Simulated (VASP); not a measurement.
A cell of BN (hex) near equilibrium:

```yaml
crystal:
  lattice:
    - [1.25269, -2.16972, 0.00000]
    - [1.25269, 2.16972, 0.00000]
    - [0.00000, 0.00000, 6.82243]
  atoms:
    - { symbol: B, position: [0.33333, 0.66667, 0.25000] }
    - { symbol: B, position: [0.66667, 0.33333, 0.75000] }
    - { symbol: N, position: [0.66667, 0.33333, 0.25000] }
    - { symbol: N, position: [0.33333, 0.66667, 0.75000] }
```

The numbers are results of PBEsol GGA, VASP's PBE PAW potentials (set 64) (plane waves; VASP), not measurements.

Without a dispersion term in the relaxation, distances and binding between the weakly bound layers, chains or molecules are unreliable, and so is what depends on them.

```csv
run,ΔE (meV/atom),σxx,σyy,σzz,"largest shear component, with its sign (GPa)"
as it is,0.0,-0.09,-0.09,0.13,0.00
after one change,0.2,-0.14,-0.28,0.16,0.15
```
Stress is in GPa, positive when the cell is compressed.

Task: Name the change that produced these shifts.
(A) biaxial strain of -0.5 % in the yz plane with the ions relaxed
(B) shear strain γ_yz = -4.0 %
(C) isotropic strain of +4.0 %
(D) biaxial strain of -4.0 % in the xy plane

Result: B, shear strain γ_yz = -4.0 %

The compound is BN in the hex structure.
